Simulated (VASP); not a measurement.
These are PBEsol GGA, VASP's PBE PAW potentials (set 64) (plane waves; VASP 6.6.1) values and carry that method's errors.

A VASP calculation is set up with these files.

**KPOINTS**
```
Automatic
0
Gamma
  12 12 6
```

### INCAR
```
SYSTEM = Ho
PREC = Accurate
ENCUT = 480
EDIFF = 1E-7
NELM = 100
ALGO = Normal
LREAL = .FALSE.
LASPH = .TRUE.
ISMEAR = 1
SIGMA = 0.1
GGA = PS
LMAXMIX = 6
LWAVE = .FALSE.
LCHARG = .FALSE.
ISIF = 2
```

### POSCAR
```
Ho
1
    1.7827863478    -3.0878765867     0.0000000000
    1.7827863478     3.0878765867     0.0000000000
    0.0000000000     0.0000000000     5.4473286471
Ho
2
Direct
  0.3333330000   0.6666670000   0.2500000000
  0.6666670000   0.3333330000   0.7500000000
```

POTCAR, in this order: Ho_3 (PBE.64 set). Program: vasp_std.

Output of the run:

### OUTCAR
```
 ion  position               nearest neighbor table
   1  0.333  0.667  0.250-   2 3.41   2 3.41   2 3.41   2 3.41   2 3.41   2 3.41
   2  0.667  0.333  0.750-   1 3.41   1 3.41   1 3.41   1 3.41   1 3.41   1 3.41
  LATTYP: Found a hexagonal cell.
 ALAT       =     3.5655727417
 C/A-ratio  =     1.5277569809
 Subroutine PRICEL returns:
 Original cell was already a primitive cell.
 Subroutine GETGRP returns: Found 24 space group operations
The static configuration has the point symmetry D_3d.
 The point group associated with its full space group is D_6h.
The dynamic configuration has the point symmetry D_3d.
 Subroutine INISYM returns: Found 24 space group operations
 Subroutine IBZKPT returns following result:
 Found     76 irreducible k-points:

 Following reciprocal coordinates:
            Coordinates               Weight
  0.000000  0.000000  0.000000      1.000000
  0.083333 -0.000000  0.000000      6.000000
  0.166667  0.000000  0.000000      6.000000
  0.250000  0.000000  0.000000      6.000000
  0.333333 -0.000000  0.000000      6.000000
  0.416667  0.000000  0.000000      6.000000
  0.500000  0.000000  0.000000      3.000000
  0.083333  0.083333  0.000000      6.000000
  0.166667  0.083333  0.000000     12.000000
  0.250000  0.083333  0.000000     12.000000
  0.333333  0.083333  0.000000     12.000000
  0.416667  0.083333  0.000000     12.000000
  0.166667  0.166667  0.000000      6.000000
  0.250000  0.166667  0.000000     12.000000
  0.333333  0.166667  0.000000     12.000000
  0.416667  0.166667  0.000000      6.000000
  0.250000  0.250000  0.000000      6.000000
  0.333333  0.250000  0.000000     12.000000
  0.333333  0.333333  0.000000      2.000000
  0.000000  0.000000  0.166667      2.000000
  0.083333 -0.000000  0.166667     12.000000
  0.166667  0.000000  0.166667     12.000000
...
```

OSZICAR:
```
       N       E                     dE             d eps       ncg     rms          rms(c)
DAV:   1     0.764661189841E+02    0.76466E+02   -0.80488E+03  2253   0.122E+03
DAV:   2    -0.522763253138E+01   -0.81694E+02   -0.80160E+02  2908   0.512E+02
DAV:   3    -0.967213728938E+01   -0.44445E+01   -0.42127E+01  3310   0.882E+01
DAV:   4    -0.987832991715E+01   -0.20619E+00   -0.19032E+00  3436   0.115E+01
DAV:   5    -0.988369446628E+01   -0.53645E-02   -0.53529E-02  3264   0.205E+00    0.248E+01
DAV:   6    -0.987588425115E+01    0.78102E-02   -0.28462E-02  3342   0.225E+00    0.148E+01
DAV:   7    -0.988128338798E+01   -0.53991E-02   -0.48911E-02  3146   0.304E+00    0.328E-01
DAV:   8    -0.988090542410E+01    0.37796E-03   -0.29588E-03  2821   0.600E-01    0.632E-02
DAV:   9    -0.988091581305E+01   -0.10389E-04   -0.23214E-04  3334   0.191E-01    0.322E-02
DAV:  10    -0.988091079065E+01    0.50224E-05   -0.20760E-05  3326   0.485E-02    0.327E-02
DAV:  11    -0.988091100431E+01   -0.21366E-06   -0.10562E-06  3148   0.108E-02    0.470E-03
DAV:  12    -0.988091113494E+01   -0.13063E-06   -0.14136E-07  1815   0.491E-03    0.230E-03
DAV:  13    -0.988091110606E+01    0.28876E-07   -0.35724E-08  1678   0.531E-03
   1 F= -.98809111E+01 E0= -.98812837E+01  d E =0.111779E-02
```

### OUTCAR
```
------------------------ aborting loop because EDIFF is reached ----------------------------------------
  FORCE on cell =-STRESS in cart. coord.  units (eV):
  Direction    XX          YY          ZZ          XY          YZ          ZX
  --------------------------------------------------------------------------------------
  Total       -0.2352571     -0.2352571     -0.0624804      0.0000000      0.0000000      0.0000000
  in kB       -6.2846409     -6.2846411     -1.6690973      0.0000000      0.0000000      0.0000000
  external PRESSURE =      -4.7461264 kB  Pullay stress =       0.0000000 kB
  volume of cell :       59.98
      direct lattice vectors                 reciprocal lattice vectors
     1.782786348 -3.087876587  0.000000000     0.280459855 -0.161923570  0.000000000
     1.782786348  3.087876587  0.000000000     0.280459855  0.161923570  0.000000000
     0.000000000  0.000000000  5.447328647     0.000000000  0.000000000  0.183576220
 POSITION                                       TOTAL-FORCE (eV/Angst)
 -----------------------------------------------------------------------------------
      1.78279      1.02929      1.36183         0.000000     -0.000000      0.000000
      1.78279     -1.02929      4.08550        -0.000000      0.000000      0.000000
 -----------------------------------------------------------------------------------
    total drift:                                0.000000      0.000087     -0.000011
  FREE ENERGIE OF THE ION-ELECTRON SYSTEM (eV)
  ---------------------------------------------------
  free  energy   TOTEN  =        -9.8809111061 eV

  energy  without entropy=       -9.8820288929  energy(sigma->0) =       -9.88128370
```
(Selected blocks of OUTCAR.)

OUTCAR:
```
 val. band max:        3.0455178427   @ k =   0.4167   0.0000   0.0000

 cond. band min:       3.0710147114   @ k =   0.1667   0.1667   0.1667


 Fermi energy:         3.0514190607

 k-point     1 :       0.0000    0.0000    0.0000
  band No.  band energies     occupation
      1     -21.2244      2.00000
      2     -20.6149      2.00000
      3     -20.6149      2.00000
      4     -20.4815      2.00000
      5     -20.4815      2.00000
      6     -20.4052      2.00000
      7      -2.3469      2.00000
      8       0.7876      2.00000
      9       4.5229     -0.00000
     10       4.8816     -0.00000
     11       4.8816     -0.00000
     12       5.5311      0.00000
     13       5.6809      0.00000

 k-point     2 :       0.0833   -0.0000    0.0000
  band No.  band energies     occupation
      1     -21.2084      2.00000
      2     -20.6449      2.00000
      3     -20.6258      2.00000
      4     -20.5139      2.00000
      5     -20.4848      2.00000
      6     -20.4139      2.00000
      7      -2.1767      2.00000
      8       0.9492      2.00000
      9       4.2964     -0.00000
     10       4.4844     -0.00000
     11       5.0431     -0.00000
     12       5.4821      0.00000
     13       5.8429      0.00000

 k-point     3 :       0.1667    0.0000    0.0000
  band No.  band energies     occupation
      1     -21.1622      2.00000
      2     -20.7273      2.00000
      3     -20.6546      2.00000
      4     -20.6000      2.00000
      5     -20.4947      2.00000
      6     -20.4399      2.00000
      7      -1.6900      2.00000
      8       1.3794      2.00000
      9       3.7354     -0.00000
     10       3.8516     -0.00000
     11       5.0452     -0.00000
     12       5.4933      0.00000
     13       5.5169      0.00000

 k-point     4 :       0.2500    0.0000    0.0000
  band No.  band energies     occupation
      1     -21.0920      2.00000
      2     -20.8404      2.00000
      3     -20.7119      2.00000
...
```

The 4f electrons are frozen in the core of the lanthanide potential, so 4f levels and their magnetism are missing. Ho is a metal: bands cross the Fermi energy, and the band edges printed above are only the nearest levels on this k-mesh, not a gap.

The compound is Ho in the hcp structure. This cell was stretched on purpose by 0.5% along both in-plane directions, with c held fixed.
